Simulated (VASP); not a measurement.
All values below come from PBE GGA, VASP's PBE PAW potentials (set 64) (plane waves; VASP 6.6.1).

VASP ran on this input.

KPOINTS:
```
K-points
0
Gamma
  12 12 12
0 0 0
```

INCAR:
```
ALGO=Normal
EDIFF=1E-6
ENCUT=520
GGA=PE
ISIF=2
ISMEAR=0
LASPH=T
LCHARG=F
LMAXMIX=4
LREAL=F
LWAVE=F
NELECT=15.5
NELM=100
PREC=Accurate
SIGMA=0.05
SYSTEM=ZrC
```

**POSCAR**
```
ZrC
1
    0.0000000000     2.3318510000     2.3100370000
    2.3430940000     0.0000000000     2.3100370000
    2.3430940000     2.3318510000     0.0000000000
Zr C
1 1
Direct
  0.0000000000   0.0000000000   0.0000000000
  0.4788180000   0.5211820000   0.5211820000
```

POTCAR, in this order: Zr_sv C (PBE.64 set). Program: vasp_std.

The cell is charged (+0.5 e), with a uniform compensating background. Its total energy and pressure therefore depend on the arbitrary zero of the average potential: they are outputs of this setting, not properties of ZrC, and can't be compared with those of the neutral cell.

### Question
Estimate the energy per atom (σ→0), pressure, largest force, band gap (on the k-mesh).

### Answer

```
Item                                                        Result
------------------------  ----------------------------------------
energy per atom (σ→0)                              -12031 meV/atom
band gap (on the k-mesh)  none (metal, semimetal or under 0.01 eV)
pressure                                                -26.68 GPa
largest force                                           0.656 eV/Å
```

### OSZICAR
```
...
DAV:   7    -0.240703657253E+02    0.21028E-01   -0.37297E-01  8868   0.509E+00    0.517E+00
DAV:   8    -0.240628343614E+02    0.75314E-02   -0.71651E-02  7264   0.265E+00    0.551E-01
DAV:   9    -0.240620837723E+02    0.75059E-03   -0.11933E-02  9552   0.680E-01    0.280E-01
DAV:  10    -0.240622050641E+02   -0.12129E-03   -0.11426E-03  7540   0.417E-01    0.116E-01
DAV:  11    -0.240621919865E+02    0.13078E-04   -0.12705E-04  7900   0.106E-01    0.258E-02
DAV:  12    -0.240621889836E+02    0.30029E-05   -0.37695E-06  8264   0.206E-02    0.246E-03
DAV:  13    -0.240621889672E+02    0.16445E-07   -0.14930E-07  4052   0.390E-03
   1 F= -.24062189E+02 E0= -.24061774E+02  d E =-.830189E-03
```

The compound is ZrC in the rock salt structure. The cell is slightly strained and was not relaxed at this level, and atoms are displaced from their ideal sites. The run is one of a series of settings (ISMEAR = 0, NELECT = 15.5, SIGMA = 0.05 against the base run), some of them coarse on purpose.
